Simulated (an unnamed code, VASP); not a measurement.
## Cross-check of Si between VASP and the unnamed code

Aim: how closely do two programs agree when they are given the same cell, functional and k mesh? The structure shown is the end of the VASP relaxation below.

Program: the unnamed code. Level of theory: plane waves, with VASP 6.6.1 beside it; single point at PBEsol. Results are calculated unless marked as measured.

**1. Starting point**

The cell holds 63 atoms: 63 Si. Cell: a = 10.877 Å, b = 10.877 Å, c = 10.877 Å, α = 90.0°, β = 90.0°, γ = 90.0°. It derives from Si. Nearest the centre at fractional (0.562, 0.062, 0.062): Si32 at 1.12 Å, Si46 at 2.93 Å, Si54 at 2.93 Å, Si2 at 2.93 Å, Si62 at 2.94 Å, Si8 at 2.94 Å, Si1 at 2.94 Å, Si4 at 3.99 Å.

**2. VASP: relaxation, PBEsol**

This run makes the geometry at which the two programs are then compared.

Lines of VASP's logs that name or quote its potential files are left out.

INCAR

```
SYSTEM = Si
PREC = Normal
ENCUT = 280
EDIFF = 1E-05
NELM = 120
ISMEAR = 0
SIGMA = 0.05
LREAL = Auto
ALGO = Fast
GGA = PS
LORBIT = 11
LWAVE = .FALSE.
LCHARG = .FALSE.
NCORE = 6
IBRION = 2
NSW = 60
ISIF = 2
EDIFFG = -0.05
POTIM = 0.4
MAXMIX = 40
ISYM = 0
```

POSCAR

```
Si
1.0
   10.8774527868      0.0000000000      0.0000000000
    0.0000000000     10.8774527868      0.0000000000
    0.0000000000      0.0000000000     10.8774527868
Si
63
Direct
    0.7506354138      0.2515106811      0.0006075633
    0.7476039294      0.0016646468      0.2508207336
   -0.0009872775      0.0010684820      0.0006703268
    0.2505408114      0.2500522590      0.0010052224
    0.4986459071      0.4997004631     -0.0008864563
    0.7511010780      0.7500730357     -0.0005377302
    0.2485623317     -0.0004728906      0.2500149707
    0.4994932584      0.2523793508      0.2518510295
    0.7450150784      0.4965267360      0.2496786525
    0.4992237329      0.0003928181      0.5003995824
    0.7538939976      0.2479553655      0.4993057106
    0.7537559742      0.0011890707      0.7512191519
   -0.0009450859      0.4969697406      0.0003079117
    0.2502004405      0.7477433098     -0.0012562255
   -0.0001324642      0.2482629175      0.2498193144
    0.2501755614      0.5000654312      0.2490690989
    0.5010917042      0.7516385582      0.2505899328
   -0.0015044519      0.0013452640      0.4990780194
    0.2516164825      0.2480293412      0.5016813995
    0.4999631100      0.4977039682      0.4994228438
    0.7500994760      0.7505015721      0.4981940843
    0.2479639111      0.0003669692      0.7491418035
    0.5004330161      0.2513965025      0.7469684311
    0.7504677347      0.5022517164      0.7494529476
   -0.0014908170      0.7513831250      0.2504660034
    0.0016472295      0.4993652637      0.4972754315
    0.2497977270      0.7491802710      0.5014255614
    0.0003560261      0.2470014134      0.7478024946
    0.2516249926      0.5012498607      0.7488228064
    0.4999980716      0.7508192608      0.7508612390
    0.0016111165      0.7504715913      0.7498256424
    0.6245240649      0.1269411581      0.1208614313
    0.8747450592      0.3750606762      0.1223792597
    0.8756119330      0.1238025119      0.3765857477
    0.1247690781      0.1262303492      0.1272410460
    0.3757040795      0.3733898415      0.1222156742
    0.6282238873      0.6247953709      0.1237339592
    0.8752652406      0.8746480585      0.1265668048
    0.3750623826      0.1250252809      0.3736861267
    0.6258633788      0.3730990647      0.3762243481
    0.8778020117      0.6221966120      0.3704654288
    0.6261342338      0.1296847325      0.6231596338
    0.8727003885      0.3760829170      0.6234541940
    0.8740695883      0.1243599283      0.8759781740
    0.1242547844      0.6255109337      0.1246754143
    0.3734469322      0.8744119464      0.1232525327
    0.1250119789      0.3729335856      0.3729905325
    0.3776788658      0.6249022120      0.3749008922
    0.6259405445      0.8742261846      0.3745797998
    0.1257817064      0.1255192683      0.6228684408
    0.3765322385      0.3739143875      0.6230582238
    0.6233443273      0.6242819176      0.6279920613
    0.8728385824      0.8752943261      0.6210692556
    0.3749971189      0.1266540020      0.8745648553
    0.6238428267      0.3754256715      0.8762873451
    0.8762202445      0.6286267201      0.8753845891
    0.1239107558      0.8747683664      0.3748666994
    0.1251999317      0.6249447889      0.6253198652
    0.3719278652      0.8765254104      0.6239432466
    0.1228429533      0.3761726112      0.8774221222
    0.3759065140      0.6252963181      0.8732859584
    0.6302798525      0.8766185014      0.8729052179
    0.1235665065      0.8751599258      0.8721413691
```

KPOINTS

```
Automatic mesh
0
Gamma
1 1 1
0 0 0
```

PAW data sets: Si (PBE family, release 64).

Started as:

```sh
> mpirun -np 6 vasp_gam
```

Numbers of over 12 decimals in the logs are rounded to 6 here.

Output:

```text
[banner, memory and clock lines left out]
running    6 mpi-ranks, on    1 nodes
[...]
|                                                                             |
|           W    W    AA    RRRRR   N    N  II  N    N   GGGG   !!!           |
|           W    W   A  A   R    R  NN   N  II  NN   N  G    G  !!!           |
|           W    W  A    A  R    R  N N  N  II  N N  N  G       !!!           |
|           W WW W  AAAAAA  RRRRR   N  N N  II  N  N N  G  GGG   !            |
|           WW  WW  A    A  R   R   N   NN  II  N   NN  G    G                |
|           W    W  A    A  R    R  N    N  II  N    N   GGGG   !!!           |
|                                                                             |
|     For optimal performance we recommend to set                             |
|       NCORE = 2 up to number-of-cores-per-socket                            |
|     NCORE specifies how many cores store one orbital (NPAR=cpu/NCORE).      |
|     This setting can greatly improve the performance of VASP for DFT.       |
[...]
RMM:  14    -0.351306793672E+03    0.14718E-03   -0.80430E-04   321   0.481E-02    0.679E-02
RMM:  15    -0.351306706312E+03    0.87361E-04   -0.17832E-04   320   0.247E-02    0.381E-02
RMM:  16    -0.351306705773E+03    0.53864E-06   -0.74336E-05   283   0.138E-02
   1 F= -.35130671E+03 E0= -.35126810E+03  d E =-.351307E+03
[... from here on, the cycles between the ionic steps are left out ...]
   2 F= -.35167990E+03 E0= -.35164105E+03  d E =-.373195E+00
   3 F= -.35170320E+03 E0= -.35166419E+03  d E =-.396499E+00
   4 F= -.35173096E+03 E0= -.35169177E+03  d E =-.277588E-01
   5 F= -.35174038E+03 E0= -.35170102E+03  d E =-.371705E-01
   6 F= -.35174915E+03 E0= -.35170983E+03  d E =-.877066E-02
   7 F= -.35175265E+03 E0= -.35171339E+03  d E =-.122724E-01
   8 F= -.35175861E+03 E0= -.35171941E+03  d E =-.596333E-02
   9 F= -.35176069E+03 E0= -.35172154E+03  d E =-.803920E-02
  10 F= -.35176411E+03 E0= -.35172496E+03  d E =-.342644E-02
  11 F= -.35176489E+03 E0= -.35172574E+03  d E =-.420130E-02
  12 F= -.35176728E+03 E0= -.35172813E+03  d E =-.239250E-02
 trial-energy change:   -0.002393  1 .order   -0.002329   -0.003698   -0.000959
 step:   2.5435(harm=  2.6491)  dis= 0.00881  next Energy=  -351.767424 (dE=-0.254E-02)
 reached required accuracy - stopping structural energy minimisation
```

Hardware: 6 MPI ranks of AMD EPYC 7R43 (Zen 3), shared host.

From OUTCAR (step 2):

```text
  Total       -2.2022035     -2.2017412     -2.2499999     -0.0508106      0.0282449     -0.1963658
  in kB       -2.7414883     -2.7409129     -2.8009894     -0.0632533      0.0351617     -0.2444527
  external PRESSURE =      -2.7611302 kB  Pullay stress =       0.0000000 kB

 POSITION                                       TOTAL-FORCE (eV/Angst)
 -----------------------------------------------------------------------------------
      8.14103      2.69956     10.85463        -0.003371     -0.005543     -0.002721
      8.14069     10.86836      2.69214        -0.023513     -0.006888      0.002478
      0.00098     10.87744     10.87328         0.001010      0.009504      0.002216
      2.74217      2.70189      0.01051        -0.016794      0.003850     -0.013863
      5.44039      5.43934     10.87299        -0.003798      0.006306      0.004403
      8.14598      8.17217      0.00840        -0.016005      0.015570     -0.005462
      2.73489      0.01446      2.69726         0.023738      0.005840     -0.012945
      5.42600      2.70364      2.69400         0.006343     -0.021951      0.000942
      8.15898      5.43959      2.71138        -0.007914     -0.008352      0.007164
      5.43951      0.00054      5.43478         0.004529     -0.001847     -0.005228
      8.15441      2.71962      5.42999         0.019285     -0.011264      0.004978
      8.14343      0.01215      8.16656         0.005893      0.020389      0.003796
      0.00057      5.43688     10.87451        -0.003312      0.008870     -0.007240
      2.73497      8.17325     10.85622         0.004314      0.012176     -0.000074
[...]
-----------------------------------------------------------------------------------
    total drift:                               -0.084535     -0.131530      0.448525

  FREE ENERGIE OF THE ION-ELECTRON SYSTEM (eV)
  ---------------------------------------------------
  free  energy   TOTEN  =      -351.7672803989 eV

  energy  without entropy=     -351.6889800949  energy(sigma->0) =     -351.72813025

 reached required accuracy - stopping structural energy minimisation

[... 2 further parts left out ...]
```

The PAW data sets were made with PBE, which is usual practice but a small mismatch for other functionals.

[end of part 1 of 2]

[Lines on the potential files, build, host, timing and source positions are cut from VASP's logs without a mark.]

[Logs are printed without paths, hosts, clocks, repeated set-up lines and the standing remarks that a program may print on its own settings, such as how far it seeks lower states.]

[Hosts, paths, dates, database ids (printed as entryN), source tags and the programs' standing remarks are cut or masked in the printed files.]
